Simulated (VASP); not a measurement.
All values below come from PBE GGA with D3 dispersion (Becke-Johnson damping), VASP's PBE PAW potentials (set 64) (plane waves; VASP).

A VASP calculation is set up with these files.

### INCAR
```
ALGO = Normal
EDIFF = 1E-5
EDIFFG = -0.03
ENCUT = 400
GGA = PE
IBRION = 2
ISIF = 4
ISMEAR = 0
IVDW = 12
LASPH = T
LCHARG = F
LMAXMIX = 6
LREAL = F
LWAVE = T
NELM = 100
NELMIN = 4
NSW = 60
PREC = Normal
SIGMA = 0.05
SYMPREC = 1E-4
SYSTEM = HfS2, 4 layers
```

KPOINTS:
```
kpoints
0
Gamma
12 12 1
```

File POSCAR:
```
HfS2, 4 layers
1.0
  3.6300000000   0.0000000000   0.0000000000
 -1.8150000000   3.1436720000   0.0000000000
  0.0000000000   0.0000000000  36.4750000000
S Hf
8 4
Direct
  0.6666670000   0.3333330000   0.2193280000
  0.3333330000   0.6666670000   0.2995200000
  0.6666670000   0.3333330000   0.3797120000
  0.3333330000   0.6666670000   0.4599040000
  0.6666670000   0.3333330000   0.5400960000
  0.3333330000   0.6666670000   0.6202880000
  0.6666670000   0.3333330000   0.7004800000
  0.3333330000   0.6666670000   0.7806720000
  0.0000000000   0.0000000000   0.2594240000
  0.0000000000   0.0000000000   0.4198080000
  0.0000000000   0.0000000000   0.5801920000
  0.0000000000   0.0000000000   0.7405760000
```

POTCAR, in this order: S Hf_pv (PBE.64 set). Program: vasp_std.

Output

File OSZICAR:
```
       N       E                     dE             d eps       ncg     rms          rms(c)
DAV:   1     0.526844688369E+03    0.52684E+03   -0.37340E+04  2376   0.117E+03
DAV:   2    -0.442204586724E+02   -0.57107E+03   -0.55949E+03  2488   0.293E+02
DAV:   3    -0.968029891813E+02   -0.52583E+02   -0.51630E+02  2312   0.781E+01
DAV:   4    -0.988575563013E+02   -0.20546E+01   -0.20473E+01  2580   0.168E+01
DAV:   5    -0.989199421085E+02   -0.62386E-01   -0.62327E-01  2596   0.284E+00    0.967E+01
DAV:   6    -0.919240433611E+02    0.69959E+01   -0.23225E+01  2100   0.139E+01    0.697E+01
DAV:   7    -0.920426352062E+02   -0.11859E+00   -0.10388E+01  2284   0.116E+01    0.115E+01
DAV:   8    -0.915769725047E+02    0.46566E+00   -0.21507E+00  2132   0.555E+00    0.617E+00
DAV:   9    -0.915728448559E+02    0.41276E-02   -0.47362E-01  2592   0.217E+00    0.240E+00
DAV:  10    -0.915669245048E+02    0.59204E-02   -0.67996E-02  2288   0.800E-01    0.874E-01
DAV:  11    -0.915658028590E+02    0.11216E-02   -0.10728E-02  2512   0.356E-01    0.237E-01
DAV:  12    -0.915658663622E+02   -0.63503E-04   -0.69256E-04  2736   0.962E-02    0.390E-01
DAV:  13    -0.915658242870E+02    0.42075E-04   -0.17122E-04  2440   0.427E-02    0.120E-01
DAV:  14    -0.915658614025E+02   -0.37116E-04   -0.69030E-05  2036   0.272E-02    0.494E-02
DAV:  15    -0.915659113433E+02   -0.49941E-04   -0.20597E-05  1608   0.154E-02    0.243E-02
DAV:  16    -0.915660060665E+02   -0.94723E-04   -0.16299E-05  1624   0.128E-02    0.716E-03
DAV:  17    -0.915660869751E+02   -0.80909E-04   -0.12201E-05  1508   0.100E-02    0.100E-02
DAV:  18    -0.915661281141E+02   -0.41139E-04   -0.64161E-06  1324   0.590E-03    0.923E-03
DAV:  19    -0.915661396938E+02   -0.11580E-04   -0.73621E-07  1156   0.275E-03    0.758E-03
DAV:  20    -0.915661633321E+02   -0.23638E-04   -0.98046E-07  1156   0.317E-03    0.504E-03
DAV:  21    -0.915661677769E+02   -0.44448E-05   -0.67979E-07  1132   0.204E-03
   1 F= -.95206883E+02 E0= -.95206883E+02  d E =-.952069E+02
       N       E                     dE             d eps       ncg     rms          rms(c)
DAV:   1    -0.915765188910E+02   -0.10356E-01   -0.13153E+00  2016   0.360E+00    0.154E+00
DAV:   2    -0.915812979409E+02   -0.47790E-02   -0.71070E-02  2176   0.944E-01    0.903E-01
DAV:   3    -0.915807487507E+02    0.54919E-03   -0.25381E-03  2468   0.192E-01    0.422E-01
DAV:   4    -0.915806356691E+02    0.11308E-03   -0.73788E-04  2076   0.893E-02    0.139E-01
DAV:   5    -0.915806359608E+02   -0.29173E-06   -0.59433E-05  2232   0.336E-02
   2 F= -.95222706E+02 E0= -.95222706E+02  d E =-.158225E-01
       N       E                     dE             d eps       ncg     rms          rms(c)
DAV:   1    -0.915812728935E+02   -0.63722E-03   -0.91386E-01  2024   0.300E+00    0.130E+00
DAV:   2    -0.915845767675E+02   -0.33039E-02   -0.49430E-02  2172   0.786E-01    0.753E-01
DAV:   3    -0.915841742716E+02    0.40250E-03   -0.17953E-03  2448   0.162E-01    0.344E-01
DAV:   4    -0.915841050508E+02    0.69221E-04   -0.49831E-04  2092   0.735E-02    0.108E-01
DAV:   5    -0.915841082099E+02   -0.31591E-05   -0.32635E-05  1808   0.267E-02
   3 F= -.95227300E+02 E0= -.95227300E+02  d E =-.204162E-01
       N       E                     dE             d eps       ncg     rms          rms(c)
DAV:   1    -0.915840121022E+02    0.92949E-04   -0.76138E-03  2036   0.276E-01    0.126E-01
DAV:   2    -0.915840454958E+02   -0.33394E-04   -0.42825E-04  2172   0.719E-02    0.671E-02
DAV:   3    -0.915840452487E+02    0.24709E-06   -0.13302E-05  1292   0.155E-02    0.315E-02
DAV:   4    -0.915840507283E+02   -0.54796E-05   -0.84799E-06  1104   0.102E-02
   4 F= -.95227344E+02 E0= -.95227344E+02  d E =-.204604E-01
       N       E                     dE             d eps       ncg     rms          rms(c)
DAV:   1    -0.915936644064E+02   -0.96192E-02   -0.58959E-01  2000   0.301E+00    0.936E-01
DAV:   2    -0.915865409489E+02    0.71235E-02   -0.27012E-02  2156   0.697E-01    0.464E-01
DAV:   3    -0.915854522292E+02    0.10887E-02   -0.52339E-03  2392   0.213E-01    0.221E-01
DAV:   4    -0.915851887161E+02    0.26351E-03   -0.56150E-04  2328   0.831E-02    0.139E-01
DAV:   5    -0.915849289906E+02    0.25973E-03   -0.45876E-04  2340   0.720E-02    0.722E-02
DAV:   6    -0.915849102305E+02    0.18760E-04   -0.90740E-05  2296   0.329E-02    0.393E-02
DAV:   7    -0.915849176006E+02   -0.73701E-05   -0.15096E-05  1344   0.144E-02
   5 F= -.95230449E+02 E0= -.95230449E+02  d E =-.310553E-02
       N       E                     dE             d eps       ncg     rms          rms(c)
DAV:   1    -0.915894693797E+02   -0.45591E-02   -0.38307E-01  2000   0.243E+00    0.752E-01
DAV:   2    -0.915847690780E+02    0.47003E-02   -0.17652E-02  2164   0.564E-01    0.371E-01
DAV:   3    -0.915840524103E+02    0.71667E-03   -0.34040E-03  2392   0.172E-01    0.179E-01
DAV:   4    -0.915838796327E+02    0.17278E-03   -0.36060E-04  2316   0.666E-02    0.113E-01
DAV:   5    -0.915837084687E+02    0.17116E-03   -0.30572E-04  2292   0.585E-02    0.587E-02
DAV:   6    -0.915837017464E+02    0.67223E-05   -0.62213E-05  2152   0.274E-02
   6 F= -.95231045E+02 E0= -.95231045E+02  d E =-.370075E-02
       N       E                     dE             d eps       ncg     rms          rms(c)
DAV:   1    -0.915824790250E+02    0.12294E-02   -0.18451E-01  2000   0.165E+00    0.403E-01
DAV:   2    -0.915828848586E+02   -0.40583E-03   -0.10552E-02  2136   0.403E-01    0.170E-01
DAV:   3    -0.915828759659E+02    0.88927E-05   -0.91235E-04  2372   0.123E-01    0.106E-01
DAV:   4    -0.915828640905E+02    0.11875E-04   -0.10413E-04  2260   0.330E-02    0.794E-02
DAV:   5    -0.915828663279E+02   -0.22375E-05   -0.18625E-05  1448   0.235E-02
   7 F= -.95231256E+02 E0= -.95231256E+02  d E =-.211291E-03
       N       E                     dE             d eps       ncg     rms          rms(c)
DAV:   1    -0.915831534484E+02   -0.28936E-03   -0.11462E-02  2016   0.411E-01    0.957E-02
DAV:   2    -0.915831936312E+02   -0.40183E-04   -0.66938E-04  2128   0.101E-01    0.391E-02
DAV:   3    -0.915831979179E+02   -0.42867E-05   -0.50325E-05  2128   0.301E-02    0.306E-02
DAV:   4    -0.915832004868E+02   -0.25689E-05   -0.60948E-06  1080   0.933E-03
   8 F= -.95231330E+02 E0= -.95231330E+02  d E =-.285705E-03
```

### OUTCAR
```
------------------------ aborting loop because EDIFF is reached ----------------------------------------
 Edisp (eV)   -3.64813
  FORCE on cell =-STRESS in cart. coord.  units (eV):
  Direction    XX          YY          ZZ          XY          YZ          ZX
  --------------------------------------------------------------------------------------
  Total      -0.99324    -0.99324    -1.16522     0.00000     0.00000     0.00000
  in kB      -3.82319    -3.82319    -4.48518     0.00000     0.00000     0.00000
  external pressure =       -4.04 kB  Pullay stress =        0.00 kB
  volume of cell :      416.24
      direct lattice vectors                 reciprocal lattice vectors
     3.611874560 -0.000000000  0.000000000     0.276864543  0.159847828  0.000000000
    -1.805937280  3.127974933 -0.000000000     0.000000000  0.319695657  0.000000000
    -0.000000000 -0.000000000 36.842002656    -0.000000000  0.000000000  0.027142933
  FREE ENERGIE OF THE ION-ELECTRON SYSTEM (eV)
  ---------------------------------------------------
  free  energy   TOTEN  =       -95.2313302708 eV

  energy  without entropy=      -95.2313302708  energy(sigma->0) =      -95.23133027

 reached required accuracy - stopping structural energy minimisation
```
(Selected blocks of OUTCAR.)

File CONTCAR:
```
HfS2, 4 layers
   1.00000000000000
     3.6118745598334678   -0.0000000000000000    0.0000000000000000
    -1.8059372799167339    3.1279749334863327   -0.0000000000000000
    -0.0000000000000001   -0.0000000000000001   36.8420026562146745
  S               Hf
     8     4
Direct
     0.6666669999999968    0.3333330000000032    0.2200676947199428
     0.3333330000000032    0.6666669999999968    0.2989454414797614
     0.6666669999999968    0.3333330000000032    0.3803948462026267
     0.3333330000000032    0.6666669999999968    0.4592479009616396
     0.6666669999999968    0.3333330000000032    0.5407520990383603
     0.3333330000000032    0.6666669999999968    0.6196051537973731
     0.6666669999999968    0.3333330000000032    0.7010545585202386
     0.3333330000000032    0.6666669999999968    0.7799323052800571
     1.0000000000000000    1.0000000000000000    0.2595573613877120
     0.0000000000000000    0.0000000000000000    0.4198219758696656
     0.0000000000000000    0.0000000000000000    0.5801780241303344
     0.0000000000000000    0.0000000000000000    0.7404426386122879
```

The cell is a sheet with vacuum, built from HfS2 (1T layered).
